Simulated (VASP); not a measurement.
OSZICAR of a VASP run on CuCl:

**OSZICAR**
```
       N       E                     dE             d eps       ncg     rms          rms(c)
DAV:   1    -0.381751215824E+02   -0.38175E+02   -0.89059E-05  1888   0.242E-01    0.223E-02
DAV:   2    -0.381751147521E+02    0.68303E-05   -0.10878E-04  1600   0.345E-01    0.133E-02
DAV:   3    -0.381751120471E+02    0.27051E-05   -0.24677E-05  1344   0.164E-01    0.449E-03
DAV:   4    -0.381751120189E+02    0.28194E-07   -0.20150E-06   856   0.284E-02
   1 F= -.38175112E+02 E0= -.38175112E+02  d E =-.492537E-12
```

### Question
Which electronic solver shows in the log?

### Answer
It is blocked Davidson (ALGO = Normal, or the opening steps of other solvers). The INCAR had ALGO = Normal.

### Question
Can the final energy be trusted as converged?

### Answer
The calculation finished and met its thresholds. It stopped with EDIFF = 1E-6, NELM = 100 (PBE GGA, plane waves, VASP's PBE PAW potentials (set 64)). This is a single-point run, so only the electronic energy at fixed atoms is converged: forces of up to 0.36 eV/Å remain, and the energy is not that of a relaxed slab.

The cell is a thin slab with vacuum, built from CuCl (zinc blende): (110) face.
